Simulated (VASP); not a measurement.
Given:

```yaml
crystal:
  lattice:
    - [0.00000, 2.31474, 2.35728]
    - [2.33743, 0.00000, 2.35728]
    - [2.33743, 2.31474, 0.00000]
  atoms:
    - { symbol: Zr, position: [0.00000, 0.00000, 0.00000] }
    - { symbol: N, position: [0.49386, 0.50614, 0.50614] }
```

The numbers are results of PBE GGA, VASP's PBE PAW potentials (set 64) (plane waves; VASP), not measurements. Run with 520 eV cut-off, 12×12×12 Γ-centred mesh, first-order Methfessel-Paxton smearing of 0.10 eV, potentials Zr_sv N.

Task: Give the stress tensor in GPa (positive for a compressed cell).

Result: 
```
-11.10    0.00    0.00
  0.00   -7.47    0.00
  0.00    0.00  -14.29
```
The pressure is its mean diagonal, -10.95 GPa.

The compound is ZrN in the rock salt structure. The cell was not relaxed at this level, atoms are displaced from their ideal sites. The electron count is odd and the run is not spin-polarised, which forces a metal.
